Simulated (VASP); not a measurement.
# LuZn (Pm-3m) in VASP: vibrations by perturbation theory with PBEsol

Aim: the vibrations by perturbation theory of LuZn with PBEsol.

All numbers are computed with VASP 6.6.1; they aren't measurements. Logs are shortened: lines on timing, memory, paths and dates and some standing lists are left out, and cuts for length are marked.

### Step 1. The cell of the first run

The structure is cubic, space group Pm-3m (No. 221). The conventional cell has a = 3.433 Å, b = 3.433 Å, c = 3.433 Å, α = 90.00°, β = 90.00°, γ = 90.00°. Lu (site symmetry m-3m) has 8 Zn at 2.97 Å and 6 Lu at 3.43 Å within 3.9 Å. Within 3.9 Å of Zn (site symmetry m-3m) lie 8 Lu at 2.97 Å and 6 Zn at 3.43 Å.

### Step 2. Vibrations by perturbation theory, PBEsol

INCAR reads:

```
SYSTEM = LuZn
  PREC = Accurate
  ENCUT = 520
  EDIFF = 1E-8
  ISMEAR = 1
  SIGMA = 0.2
  LREAL = .False.
  LASPH = .True.
  NELM = 60
  ALGO = Normal
  ISIF = 2
  LWAVE = .False.
  LCHARG = .False.
  GGA = PS
  NBANDS = 26
  IBRION = 8
  NSW = 1
```

KPOINTS reads:

```
regular mesh
0
Gamma
  10 10 10
  0 0 0
```

POSCAR reads:

```
LuZn
1.0
    3.4334085398      0.0000000000      0.0000000000
    0.0000000000      3.4334085398      0.0000000000
    0.0000000000      0.0000000000      3.4334085398
Lu Zn
1 1
Direct
    0.0000000000      0.0000000000      0.0000000000
    0.5000000000      0.5000000000      0.5000000000
```

Potentials or basis: VASP PAW PBE potentials, release 64 (Lu, Zn).

On the command line:

```sh
$ cat potpaw_PBE.64/Lu/POTCAR potpaw_PBE.64/Zn/POTCAR > POTCAR
$ mpirun -np 1 vasp_std > vasp.out
```

OUTCAR:

```text
SYSTEM = LuZn
   PREC = Accurate
   ENCUT = 520
   EDIFF = 1E-8
   ISMEAR = 1
   LREAL = .False.
   LASPH = .True.
   NELM = 60
   ISIF = 2
   GGA = PS
   IBRION = 8
   NSW = 1

 ion  position               nearest neighbor table
   1  0.000  0.000  0.000-   2 2.97   2 2.97   2 2.97   2 2.97   2 2.97   2 2.97   2 2.97   2 2.97

   2  0.500  0.500  0.500-   1 2.97   1 2.97   1 2.97   1 2.97   1 2.97   1 2.97   1 2.97   1 2.97

  LATTYP: Found a simple cubic cell.
 ALAT       =     3.4334085398

  Lattice vectors:

 A1 = (   3.4334085398,   0.0000000000,   0.0000000000)
 A2 = (   0.0000000000,   3.4334085398,   0.0000000000)
 A3 = (   0.0000000000,   0.0000000000,   3.4334085398)

Analysis of symmetry for initial positions (statically):
=====================================================================
 Subroutine PRICEL returns:
 Original cell was already a primitive cell.

 Routine SETGRP: Setting up the symmetry group for a
 simple cubic supercell.

 Subroutine GETGRP returns: Found 48 space group operations
 (whereof 48 operations were pure point group operations)
 out of a pool of 48 trial point group operations.

The static configuration has the point symmetry O_h .

Analysis of symmetry for dynamics (positions and initial velocities):
=====================================================================
 Subroutine PRICEL returns:
 Original cell was already a primitive cell.

 Routine SETGRP: Setting up the symmetry group for a
 simple cubic supercell.

 Subroutine GETGRP returns: Found 48 space group operations
 (whereof 48 operations were pure point group operations)
 out of a pool of 48 trial point group operations.

The dynamic configuration has the point symmetry O_h .

 Subroutine INISYM returns: Found 48 space group operations
 (whereof 48 operations are pure point group operations),
 and found     1 'primitive' translations

----------------------------------------------------------------------------------------

                                     Primitive cell

  volume of cell :      40.4740

  direct lattice vectors                    reciprocal lattice vectors
     3.433408540  0.000000000  0.000000000     0.291255756  0.000000000  0.000000000
     0.000000000  3.433408540  0.000000000     0.000000000  0.291255756  0.000000000
     0.000000000  0.000000000  3.433408540     0.000000000  0.000000000  0.291255756

  length of vectors
     3.433408540  3.433408540  3.433408540     0.291255756  0.291255756  0.291255756

  position of ions in fractional coordinates (direct lattice)
     0.000000000  0.000000000  0.000000000
     0.500000000  0.500000000  0.500000000

  ion indices of the primitive-cell ions
   primitive index   ion index
                 1           1
                 2           2

----------------------------------------------------------------------------------------

 KPOINTS: regular mesh

Automatic generation of k-mesh.
 Grid dimensions read from file:
 generate k-points for:   10   10   10

 Generating k-lattice:

  Cartesian coordinates                     Fractional coordinates (reciprocal lattice)
     0.029125576  0.000000000  0.000000000     0.100000000  0.000000000  0.000000000
     0.000000000  0.029125576  0.000000000     0.000000000  0.100000000  0.000000000
     0.000000000  0.000000000  0.029125576     0.000000000  0.000000000  0.100000000

  Length of vectors
     0.029125576  0.029125576  0.029125576

  Shift w.r.t. Gamma in fractional coordinates (k-lattice)
     0.000000000  0.000000000  0.000000000

 Subroutine IBZKPT returns following result:
 ===========================================

 Found     56 irreducible k-points:

 Following reciprocal coordinates:
            Coordinates               Weight
  0.000000  0.000000  0.000000      1.000000
  0.100000  0.000000  0.000000      6.000000
  0.200000  0.000000  0.000000      6.000000
  0.300000  0.000000  0.000000      6.000000
  0.400000  0.000000  0.000000      6.000000
  0.500000  0.000000  0.000000      3.000000
[... 16 lines left out ...]
  0.200000  0.100000  0.100000     24.000000
  0.300000  0.100000  0.100000     24.000000
 [... further k-points ...]
   k-points           NKPTS =     56   k-points in BZ     NKDIM =     56   number of bands    NBANDS=     26
   number of dos      NEDOS =    301   number of ions     NIONS =      2
   total plane-waves  NPLWV =  21952
   dimension x,y,z NGX =    28 NGY =   28 NGZ =   28
   dimension x,y,z NGXF=    56 NGYF=   56 NGZF=   56
   ions per type =               1   1
   NGX,Y,Z   is equivalent  to a cutoff of  13.56, 13.56, 13.56 a.u.
   NGXF,Y,Z  is equivalent  to a cutoff of  27.12, 27.12, 27.12 a.u.
 SYSTEM =  LuZn
   PREC   = accura    normal or accurate (medium, high low for compatibility)
   ISTART =      0    job   : 0-new  1-cont  2-samecut
   ICHARG =      2    charge: 1-file 2-atom 10-const
   ISPIN  =      1    spin polarized calculation?
   LNONCOLLINEAR =      F non collinear calculations
   LSORBIT =      F    spin-orbit coupling
   LASPH  =      T    aspherical Exc in radial PAW
   ENCUT  =  520.0 eV  38.22 Ry    6.18 a.u.   6.38  6.38  6.38*2*pi/ulx,y,z
   NELM   =     60;   NELMIN=  2; NELMDL= -5     # of ELM steps
   EDIFF  = 0.1E-07   stopping-criterion for ELM
   LREAL  =      F    real-space projection
   EDIFFG = 0.1E-06   stopping-criterion for IOM
   NSW    =      1    number of steps for IOM
   IBRION =      8    ionic relax: 0-MD 1-quasi-New 2-CG
   NFREE  =      0    steps in history (QN), initial steepest desc. (CG)
   ISIF   =      2    stress and relaxation
   ISYM   =      2    0-nonsym 1-usesym 2-fastsym
   POTIM  = 0.5000    time-step for ionic-motion
   TEBEG  =    0.0;   TEEND  =   0.0 temperature during run
   PSTRESS=    0.0 pullay stress
   NELECT =      37.0000    total number of electrons
   NUPDOWN=      -1.0000    fix difference up-down
   EMIN   =  10.00;   EMAX   =-10.00  energy-range for DOS
   EFERMI =   0.00;   METHOD = LEGACY
   ISMEAR =     1;   SIGMA  =   0.20  broadening in eV -4-tet -1-fermi 0-gaus
   EFERMI_NEDOS =   21; number of points for ismear=-14 and -15
   IALGO  =     38    algorithm
   IMIX   =      4    mixing-type and parameters
     AMIX     =   0.40;   BMIX     =  1.00
     AMIX_MAG =   1.60;   BMIX_MAG =  1.00
  volume/ion in A,a.u.               =      20.24       136.57
  Fermi-wavevector in a.u.,A,eV,Ry     =   1.588851  3.002494 34.347207  2.524448
  Thomas-Fermi vector in A             =   2.687791
   LORBIT       =      0    0 simple, 1 ext, 2 COOP (PROOUT), +10 PAW based schemes
   GGA     = PS    functional components
   LHFCALC =     F    Hartree Fock is set to
   AEXX    =    0.0000 exact exchange contribution
   IVDW    =     0    specifies the selected vdW correction
   LEPSILON=     F    determine dielectric tensor
   LRPA    =     F    only Hartree local field effects (RPA)
 non-spin polarized calculation
 Methfessel and Paxton  Order N= 1 SIGMA  =   0.20
  energy-cutoff  :      520.00
  volume of cell :       40.47
 maximum number of plane-waves:      1108
 NGX is ok and might be reduce to    28
   NGX = 13   NGY = 13   NGZ = 13

--------------------------------------- Ionic step        1  -------------------------------------------

 number of electron      36.9999985 magnetization

 Free energy of the ion-electron system (eV)
  ---------------------------------------------------
  ext. energy  EPLUGINS =         0.00000000
  ---------------------------------------------------
  free energy    TOTEN  =        -7.20907155 eV

  energy without entropy =       -7.20499755  energy(sigma->0) =       -7.20771355

 E-fermi :   2.7179     XC(G=0): -11.5788

 val. band max:        2.7168801660   @ k =   0.2000   0.2000   0.2000
 cond. band min:       2.7200721052   @ k =   0.1000   0.0000   0.0000
 fundamental gap:      0.0031919392
 Fermi energy:         2.7179142549

 k-point     1 :       0.0000    0.0000    0.0000
  band No.  band energies     occupation
      1     -53.5351      2.00000
      2     -24.0863      2.00000
      3     -24.0863      2.00000
      4     -24.0863      2.00000
      5      -5.3781      2.00000
      6      -4.5666      2.00000
[... 685 lines left out ...]
     25      11.5893      0.00000
     26      13.1904      0.00000

 [... further k-points ...]

------------------------ aborting loop because EDIFF is reached ----------------------------------------

  FORCE on cell =-STRESS in cart. coord.  units (eV):
  Direction    XX          YY          ZZ          XY          YZ          ZX
  --------------------------------------------------------------------------------------
  -------------------------------------------------------------------------------------
  Total        0.0429937      0.0429937      0.0429937     -0.0000000     -0.0000000     -0.0000000
  in kB        1.7019207      1.7019207      1.7019207     -0.0000000     -0.0000000     -0.0000000
  external PRESSURE =       1.7019207 kB  Pullay stress =       0.0000000 kB

 VOLUME and BASIS-vectors are now :
 -----------------------------------------------------------------------------
  energy-cutoff  :      520.00
  volume of cell :       40.47
      direct lattice vectors                 reciprocal lattice vectors
     3.433408540  0.000000000  0.000000000     0.291255756  0.000000000  0.000000000
     0.000000000  3.433408540  0.000000000     0.000000000  0.291255756  0.000000000
     0.000000000  0.000000000  3.433408540     0.000000000  0.000000000  0.291255756

 POSITION                                       TOTAL-FORCE (eV/Angst)
 -----------------------------------------------------------------------------------
      0.00000      0.00000      0.00000         0.000000      0.000000      0.000000
      1.71670      1.71670      1.71670         0.000000      0.000000      0.000000
 -----------------------------------------------------------------------------------
    total drift:                               -0.000000      0.000000      0.000000

  FREE ENERGIE OF THE ION-ELECTRON SYSTEM (eV)
  ---------------------------------------------------
  free  energy   TOTEN  =        -7.2090715503 eV

  energy  without entropy=       -7.2049975481  energy(sigma->0) =       -7.20771355

[... ionic steps 2 to 3 ...]

--------------------------------------- Ionic step        4  -------------------------------------------

------------------------ aborting loop because EDIFF is reached ----------------------------------------

[... ionic steps 5 to 6 ...]

--------------------------------------- Ionic step        7  -------------------------------------------

 Free energy of the ion-electron system (eV)
  ---------------------------------------------------
  ---------------------------------------------------
  free energy    TOTEN  =        -0.20901422 eV

  energy without entropy =       -0.20901422

------------------------ aborting loop because EDIFF is reached ----------------------------------------

 INTERNAL STRAIN TENSOR  FOR ION    2  DIRECTION 1   (eV/Angst):
 -----------------------------------------------------------------------------
    -0.02667  0.00000  0.00000
     0.00000  0.01332 -0.00000
    -0.00000 -0.00000  0.01332

 INTERNAL STRAIN TENSOR FOR ION    2 for displacements in x,y,z  (eV/Angst):
          X           Y           Z          XY          YZ          ZX
  --------------------------------------------------------------------------------
  x     0.00000     0.00000     0.00000     0.00000     0.00000     0.00000
  y     0.00000     0.00000     0.00000     0.00000     0.00000     0.00000
  z     0.00000     0.00000     0.00000     0.00000     0.00000     0.00000

 SECOND DERIVATIVES (NOT SYMMETRIZED)
 ------------------------------------
               1X          1Y          1Z          2X          2Y          2Z
  1X    -3.676043    0.000000   -0.000000    3.676043   -0.000000    0.000000
  1Y     0.000000   -3.676043   -0.000000   -0.000000    3.676043    0.000000
  1Z    -0.000000   -0.000000   -3.676043    0.000000    0.000000    3.676043
  2X     3.587793    0.000000    0.000000   -3.587793   -0.000000    0.000000
  2Y     0.000000    3.587793    0.000000   -0.000000   -3.587793   -0.000000
  2Z    -0.000000    0.000000    3.587793    0.000000    0.000000   -3.587793

 Eigenvectors and eigenvalues of the dynamical matrix
 ----------------------------------------------------

   1 f  =    4.306394 THz    27.057871 2PiTHz  143.645841 cm-1    17.809806 meV
             X         Y         Z           dx          dy          dz
      0.000000  0.000000  0.000000     0.000000   -0.000000   -0.526218
      1.716704  1.716704  1.716704    -0.000000    0.000000    0.850349
[... 21 lines left out ...]
   6 f/i=    0.023412 THz     0.147102 2PiTHz    0.780943 cm-1     0.096824 meV
             X         Y         Z           dx          dy          dz
      0.000000  0.000000  0.000000     0.193152   -0.768020   -0.309730
      1.716704  1.716704  1.716704     0.119527   -0.475270   -0.191669

--------------------------------------------------------------------------------------------------------

 ELASTIC MODULI CONTR FROM IONIC RELAXATION (kBar)
 Direction    XX          YY          ZZ          XY          YZ          ZX
 --------------------------------------------------------------------------------
 XX           0.0000      0.0000      0.0000      0.0000      0.0000      0.0000
 YY           0.0000      0.0000      0.0000      0.0000      0.0000      0.0000
 ZZ           0.0000      0.0000      0.0000      0.0000      0.0000      0.0000
 XY           0.0000      0.0000      0.0000      0.0000      0.0000      0.0000
 YZ           0.0000      0.0000      0.0000      0.0000      0.0000      0.0000
 ZX           0.0000      0.0000      0.0000      0.0000      0.0000      0.0000
 --------------------------------------------------------------------------------
```

Run time: 6.2 min. Hardware: 1 thread of Intel Xeon Platinum 8488C (Sapphire Rapids), shared host; peak memory 0.4 GiB.

What came out:

* Highest phonon frequency at Γ: 144 cm⁻¹

Phonon frequencies in cm⁻¹ (negative: imaginary):
```
              q point           frequencies
(0.000, 0.000, 0.000)  -1 -1 -1 144 144 144
```

Caveat: the PAW data sets were made with another functional, which shifts forces and pressure a little; spin-orbit coupling is left out, which moves the levels of the heavy elements.
